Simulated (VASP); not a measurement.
Calculation: r2SCAN meta-GGA, VASP's PBE PAW potentials (set 64) (plane waves; VASP).

A VASP calculation is set up with these files.

INCAR:
```
SYSTEM = Mg2Si
PREC = Accurate
ENCUT = 400
EDIFF = 1E-6
NELM = 100
ALGO = Normal
LREAL = .FALSE.
LASPH = .TRUE.
ISMEAR = 0
SIGMA = 0.05
METAGGA = R2SCAN
LMIXTAU = .TRUE.
LWAVE = .FALSE.
LCHARG = .FALSE.
IBRION = 2
ISIF = 3
NSW = 60
EDIFFG = -0.02
```

### KPOINTS
```
Automatic mesh
0
Gamma
6 6 6
0 0 0
```

File POSCAR:
```
Mg2Si
1
   -0.0000000000     3.1607800822     3.1607800822
    3.1607800822    -0.0000000000     3.1607800822
    3.1607800822     3.1607800822    -0.0000000000
Mg Si
2 1
Direct
  0.2500000000   0.2500000000   0.2500000000
  0.7500000000   0.7500000000   0.7500000000
  1.0000000000   0.0000000000   0.0000000000
```

POTCAR, in this order: Mg Si (PBE.64 set). Program: vasp_std.

### Question
What will the output report for the number of irreducible k-points (NKPTS), number of bands (NBANDS), largest plane-wave count, number of space-group operations, FFT grid (NGX, NGY, NGZ)?

### Answer

```
Property                                       Value
--------------------------------------  ------------
number of irreducible k-points (NKPTS)            16
number of bands (NBANDS)                           8
largest plane-wave count                        1167
number of space-group operations                  48
FFT grid (NGX, NGY, NGZ)                30 × 30 × 30
```

The compound is Mg2Si in the antifluorite structure. This run relaxes it. Symmetry was kept, so distortions that lower it aren't found. The start is the result of an earlier pass.
